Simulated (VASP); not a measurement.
VASP runs on EuO (rock salt) share one base input (PBE GGA, plane waves, VASP's PBE PAW potentials (set 64)) and change the settings named in each case.

### POSCAR
```
EuO
1
    0.0000000000     2.5700000000     2.5700000000
    2.5700000000     0.0000000000     2.5700000000
    2.5700000000     2.5700000000     0.0000000000
Eu O
1 1
Direct
  0.0000000000   0.0000000000   0.0000000000
  0.5000000000   0.5000000000   0.5000000000
```

**KPOINTS**
```
Automatic mesh
0
Gamma
8 8 8
```

INCAR:
```
! general
SYSTEM  = EuO
PREC    = Accurate
ENCUT   = 520
LREAL   = .False.
LASPH   = .True.

! electronic loop
EDIFF   = 1E-6
NELM    = 100
ALGO    = Normal
LMAXMIX = 6

! smearing
ISMEAR  = 0
SIGMA   = 0.05

! functional
GGA     = PE   ! PBE

! ions
ISIF    = 2   ! forces and stress, cell fixed

! output
LWAVE   = .False.
LCHARG  = .False.
```

POTCAR, in this order: Eu_2 O (PBE.64 set). Program: vasp_std.

| change | E(σ→0) (eV/atom) | pressure (GPa) | −TS (eV) |
|---|---|---|---|
| base run | -6.5663 | -8.57 | 0.0000 |
| SIGMA = 0.3 | -6.5663 | -8.57 | 0.0000 |
| ISMEAR = 2, SIGMA = 0.3 | -6.5665 | -8.55 | 0.0115 |
| ISMEAR = 2 | -6.5663 | -8.57 | 0.0000 |
| ISMEAR = 2, SIGMA = 0.2 | -6.5663 | -8.58 | 0.0014 |
| ISMEAR = -1 | -6.5663 | -8.57 | 0.0000 |
| ISMEAR = 1, SIGMA = 0.1 | -6.5663 | -8.57 | 0.0008 |
| ISMEAR = -5, SIGMA removed | -6.5663 | -8.57 | 0.0000 |
| ISMEAR = -4, SIGMA removed | -6.5663 | -8.57 | 0.0000 |
 The 4f electrons are frozen in the core of the lanthanide potential, so 4f levels, which can set the real gap, and their magnetism are missing.

The compound is EuO in the rock salt structure. The cell was not relaxed at this level.
